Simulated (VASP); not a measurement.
# SiOsPd in VASP: a series of runs, part 2 of 2

VASP 6.6.1. The steps go on from the part before.

## (4) Single point, PBE

INCAR reads:

```
ALGO = Fast ; EDIFF = 1E-6
ENCUT = 520 ; GGA = PE
ISIF = 2 ; ISMEAR = -1
LASPH = T ; LCHARG = F
LREAL = F ; LWAVE = F
NBANDS = 56 ; NELM = 100
PREC = Accurate ; SIGMA = 0.05
```

KPOINTS reads:

```
k-points
0
Gamma
  2 3 2
```

POSCAR reads:

```
SiOsPd
1.0
    7.1860630000      0.0000000000      0.0000000000
   -0.0024770000      5.9227620000      0.0000000000
    0.0000000000      0.0000000000     11.2693710000
Os Si Pd
4 4 4
Direct
    0.1389452213      0.0993597244      0.0775209193
    0.6787197797      0.5345565127      0.2380462051
    0.3353247850      0.5284740464      0.0957375527
    0.8187798714      1.0067578268      0.2305902432
    0.6139917088      0.6835287320      0.0266328973
    0.0970228856      0.8411659965      0.2658875105
    0.8499903135      0.2995325492      0.0566807145
    0.3724003305      0.2645282725      0.2369214750
    0.5623770381      0.1476888654      0.0464797902
    0.0514977722      0.3674748369      0.2592076346
    0.9562931621      0.7092891796      0.0742819630
    0.4087239614      0.8744999377      0.2437910687
```

Potentials or basis: VASP PAW PBE potentials, release 64 (Os, Si, Pd).

Command:

```bash
cat potpaw_PBE.64/Os/POTCAR potpaw_PBE.64/Si/POTCAR potpaw_PBE.64/Pd/POTCAR > POTCAR
mpirun -np 1 vasp_std > vasp.out
```

OUTCAR:

```text
EDIFF = 1E-6
   ENCUT = 520
   GGA = PE
   ISIF = 2
   ISMEAR = -1
   LASPH = T
   LREAL = F
   NELM = 100
   PREC = Accurate

 ion  position               nearest neighbor table
   1  0.139  0.099  0.078-   7 2.40   6 2.63   8 2.65  11 2.66  10 2.67   3 2.91   4 2.93  12 3.01
                             9 3.08
   2  0.679  0.535  0.238-   5 2.58   8 2.72   7 2.76  12 2.80  10 2.87  11 2.91   3 2.94   4 2.97
                             9 3.26   4 3.29
   3  0.335  0.528  0.096-   8 2.25   5 2.34  12 2.69   9 2.84  10 2.91   1 2.91  11 2.94   2 2.94
                             6 3.17
   4  0.819  0.007  0.231-   6 2.26   7 2.63  11 2.68  10 2.73   9 2.90   1 2.93   2 2.97  12 3.05
                             2 3.29
   5  0.614  0.684  0.027-   3 2.34  11 2.52   2 2.58   9 2.78   7 2.86  12 3.07   9 3.20
   6  0.097  0.841  0.266-  12 2.26   4 2.26  11 2.51   1 2.63  10 2.83  10 3.14   3 3.17
   7  0.850  0.300  0.057-   9 2.26   1 2.40  11 2.55   4 2.63  10 2.73   2 2.76   5 2.86
   8  0.372  0.265  0.237-   3 2.25  12 2.33  10 2.40   9 2.64   1 2.65   2 2.72
[... 677 lines left out ...]
     56       3.5778      0.00000

------------------------ aborting loop because EDIFF is reached ----------------------------------------

  FORCE on cell =-STRESS in cart. coord.  units (eV):
  Direction    XX          YY          ZZ          XY          YZ          ZX
  --------------------------------------------------------------------------------------
  -------------------------------------------------------------------------------------
  Total      -15.0003285    -20.8423925     -7.0376511     -1.9109282      1.3582251     -0.5265285
  in kB      -50.1067661    -69.6214677    -23.5084144     -6.3832223      4.5369850     -1.7588040
  external PRESSURE =     -47.7455494 kB  Pullay stress =       0.0000000 kB

 VOLUME and BASIS-vectors are now :
 -----------------------------------------------------------------------------
  energy-cutoff  :      520.00
  volume of cell :      479.64
      direct lattice vectors                 reciprocal lattice vectors
     7.186063000  0.000000000  0.000000000     0.139158257  0.000058198  0.000000000
    -0.002477000  5.922762000  0.000000000     0.000000000  0.168840146  0.000000000
     0.000000000  0.000000000 11.269371000     0.000000000  0.000000000  0.088736097

 POSITION                                       TOTAL-FORCE (eV/Angst)
 -----------------------------------------------------------------------------------
      0.99822      0.58848      0.87361         0.619430      0.633707      1.439754
      4.87600      3.16605      2.68263        -0.179656     -0.021398     -2.567942
      2.40836      3.13003      1.07890        -1.087009      0.081958     -0.691170
      5.88379      0.04002      2.59861        -1.605849      0.307985     -0.696690
      4.41049      4.04838      0.30014         0.676374      0.206433      1.493226
      0.69513      4.98203      2.99639        -0.334096     -0.484490     -0.698551
      6.10734      1.77406      0.63876         1.163123      0.348416      1.285676
      2.67544      1.56674      2.66996         1.199623     -0.139878      0.484623
      4.04091      0.87473      0.52380        -0.969361     -0.695059      0.122019
      0.36916      2.17647      2.92111        -0.316616      1.158358      0.323865
      6.87023      4.20095      0.83711        -0.394524     -1.220021     -0.588695
      2.93495      5.17946      2.74737         1.228560     -0.176010      0.093886
 -----------------------------------------------------------------------------------
    total drift:                                0.000244     -0.000462     -0.000016

  FREE ENERGIE OF THE ION-ELECTRON SYSTEM (eV)
  ---------------------------------------------------
  free  energy   TOTEN  =       -77.4594382942 eV

  energy  without entropy=      -77.3332022175  energy(sigma->0) =      -77.39632026
```

stdout:

```text
POSCAR found type information on POSCAR OsSiPd
 POSCAR found :  3 types and      12 ions
 scaLAPACK will be used
 LDA part: xc-table for (Slater+PW92), standard interpolation
 POSCAR, INCAR and KPOINTS ok, starting setup
 FFT: planning ... GRIDC
 FFT: planning ... GRID_SOFT
 FFT: planning ... GRID
 WAVECAR not read
 entering main loop
```

Run time: 4.5 min. Hardware: 1 thread of Intel Xeon 6975P-C (Granite Rapids), shared host; peak memory 0.61 GiB.

What came out:

| Property | Result |
| --- | --- |
| Free energy | -77.4594 eV |
| Largest force | 2.574 eV/Å |
| Band gap on the k mesh | none (metal or under the smearing width) |

Forces in eV/Å, atoms in the order of the input:
```
Os   0.619  0.634  1.440
Os  -0.180 -0.021 -2.568
Os  -1.087  0.082 -0.691
Os  -1.606  0.308 -0.697
Si   0.676  0.206  1.493
Si  -0.334 -0.484 -0.699
Si   1.163  0.348  1.286
Si   1.200 -0.140  0.485
Pd  -0.969 -0.695  0.122
Pd  -0.317  1.158  0.324
Pd  -0.395 -1.220 -0.589
Pd   1.229 -0.176  0.094
```

Levels at points of the mesh, in eV from the Fermi level:
| k point | band 40 | band 41 | band 42 | band 43 | band 44 | band 45 | band 46 | band 47 | band 48 | band 49 |
| --- | --- | --- | --- | --- | --- | --- | --- | --- | --- | --- |
| (0.00, 0.00, 0.00) | -0.65 | -0.52 | -0.45 | -0.21 | -0.09 | 0.03 | 0.33 | 0.47 | 0.63 | 0.67 |
| (0.50, 0.00, 0.00) | -0.63 | -0.52 | -0.36 | -0.33 | -0.14 | -0.01 | 0.10 | 0.33 | 0.57 | 0.95 |
| (0.00, 0.00, 0.50) | -0.65 | -0.52 | -0.45 | -0.21 | -0.09 | 0.03 | 0.33 | 0.47 | 0.63 | 0.68 |
| (0.50, 0.00, 0.50) | -0.63 | -0.52 | -0.36 | -0.33 | -0.14 | -0.01 | 0.10 | 0.33 | 0.58 | 0.96 |

Caveat: the k mesh is coarse (spacing up to 0.44 Å⁻¹), so the values aren't converged. Spin-orbit coupling is left out, which matters for the levels of Os.
